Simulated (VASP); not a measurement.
VASP ran on this input.

### POSCAR
```
ZrS2
1
    1.8666000000    -3.2330460000     0.0000000000
    1.8666000000     3.2330460000     0.0000000000
    0.0000000000     0.0000000000     5.9364000000
Zr S
1 2
Direct
  0.0000000000   0.0000000000   0.0000000000
  0.3333330000   0.6666670000   0.2500000000
  0.6666670000   0.3333330000   0.7500000000
```

INCAR:
```
SYSTEM = ZrS2
PREC = Accurate
ENCUT = 400
EDIFF = 1E-6
NELM = 3
ALGO = Normal
LREAL = .FALSE.
LASPH = .TRUE.
ISMEAR = 0
SIGMA = 0.05
GGA = PE
LMAXMIX = 4
LWAVE = .FALSE.
LCHARG = .FALSE.
ISIF = 2
```

File KPOINTS:
```
Automatic mesh
0
Gamma
5 5 3
0 0 0
```

POTCAR, in this order: Zr_sv S (PBE.64 set). Program: vasp_std.

The resulting files:

standard output:
```
 POSCAR found type information on POSCAR ZrS
 POSCAR found :  2 types and       3 ions
 Reading from existing POTCAR
 Reading from existing POTCAR
 LDA part: xc-table for (Slater+PW92), standard interpolation
 POSCAR, INCAR and KPOINTS ok, starting setup
 WAVECAR not read
 entering main loop
       N       E                     dE             d eps       ncg     rms          rms(c)
DAV:   1     0.154916502245E+03    0.15492E+03   -0.10779E+04   384   0.114E+03
DAV:   2    -0.155207090859E+02   -0.17044E+03   -0.16731E+03   528   0.286E+02
DAV:   3    -0.235141412237E+02   -0.79934E+01   -0.79828E+01   664   0.610E+01

 -----------------------------------------------------------------------------
|                                                                             |
|           W    W    AA    RRRRR   N    N  II  N    N   GGGG   !!!           |
|           W    W   A  A   R    R  NN   N  II  NN   N  G    G  !!!           |
|           W    W  A    A  R    R  N N  N  II  N N  N  G       !!!           |
|           W WW W  AAAAAA  RRRRR   N  N N  II  N  N N  G  GGG   !            |
|           WW  WW  A    A  R   R   N   NN  II  N   NN  G    G                |
|           W    W  A    A  R    R  N    N  II  N    N   GGGG   !!!           |
|                                                                             |
|     The electronic self-consistency was not achieved in the given           |
|     number of steps (NELM). The forces and other quantities evaluated       |
|     might not be reliable so examine the results carefully. If you find     |
|     spurious results, we suggest increasing NELM, if you were close to      |
|     convergence or switching to a different ALGO or adjusting the           |
|     density mixing parameters otherwise.                                    |
|                                                                             |
 -----------------------------------------------------------------------------

   1 F= -.23514141E+02 E0= -.23514141E+02  d E =-.218672E-16
```

File OUTCAR:
```
------------------------ aborting loop EDIFF was not reached (unconverged)  ----------------------------
  FORCE on cell =-STRESS in cart. coord.  units (eV):
  Direction    XX          YY          ZZ          XY          YZ          ZX
  --------------------------------------------------------------------------------------
  Total        2.0233412      2.0233411     -7.5809409      0.0000000     -0.0000000     -0.0000000
  in kB       45.2442513     45.2442503   -169.5186143      0.0000000     -0.0000000     -0.0000000
  external PRESSURE =     -26.3433709 kB  Pullay stress =       0.0000000 kB
  volume of cell :       71.65
      direct lattice vectors                 reciprocal lattice vectors
     1.866600000 -3.233046000  0.000000000     0.267866710 -0.154652919  0.000000000
     1.866600000  3.233046000  0.000000000     0.267866710  0.154652919  0.000000000
     0.000000000  0.000000000  5.936400000     0.000000000  0.000000000  0.168452261
 POSITION                                       TOTAL-FORCE (eV/Angst)
 -----------------------------------------------------------------------------------
      0.00000      0.00000      0.00000        -0.000000     -0.000000      0.000000
      1.86660      1.07768      1.48410         0.000000     -0.000000      0.220223
      1.86660     -1.07768      4.45230        -0.000000      0.000000     -0.220223
 -----------------------------------------------------------------------------------
    total drift:                               -0.000000     -0.000000      0.000000
  FREE ENERGIE OF THE ION-ELECTRON SYSTEM (eV)
  ---------------------------------------------------
  free  energy   TOTEN  =       -23.5141412237 eV

  energy  without entropy=      -23.5141412237  energy(sigma->0) =      -23.51414122
```
(Selected blocks of OUTCAR.)

Question: From input and log, find the fault in this run and mend it.

Answer: The cause: NELM is too small, so the electronic loop ends before EDIFF is met. The run did not converge; its last values are not results. Against the sound run, the energy per atom (σ→0) decreases by 0.724 eV/atom; the pressure rises by 0.96 GPa; the largest force falls by 0.456 eV/Å. To mend it, set NELM = 100.

The mended run (PBE GGA, plane waves, VASP's PBE PAW potentials (set 64)) converges, and its OSZICAR ends with
```
   1 F= -.21343262E+02 E0= -.21343262E+02  d E =-.653029E-21
```

The compound is ZrS2 in the 1T layered structure. The cell was not relaxed at this level.
